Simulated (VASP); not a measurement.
Energy against volume of HgS (zinc blende). All values below come from rev-vdW-DF2, VASP's PBE PAW potentials (set 64) (plane waves; VASP 6.6.1). Settings: 520 eV cut-off, 11×11×11 Γ-centred mesh, first-order Methfessel-Paxton smearing of 0.10 eV, potentials Hg S.

| V (Å³/atom) | E (eV/atom) |
|---|---|
| 25.610 | -0.41174 |
| 26.403 | -0.41633 |
| 27.195 | -0.41279 |
| 27.987 | -0.40247 |

Task: Fit these four points and predict the energy of the run at 24.818 Å³/atom.

Result: A cubic in V^(−2/3), the third-order Birch-Murnaghan form, passes through the four points with V0 = 26.43 Å³/atom and B0 = 54 GPa, and gives -0.3974 eV/atom there. The run gave -0.3974 eV/atom, -0.0 meV/atom from the fit; all five points give B0 = 54 GPa.

The compound is HgS in the zinc blende structure, metacinnabar; cinnabar is the stable form. It was relaxed first, which changed the volume by +6 %.
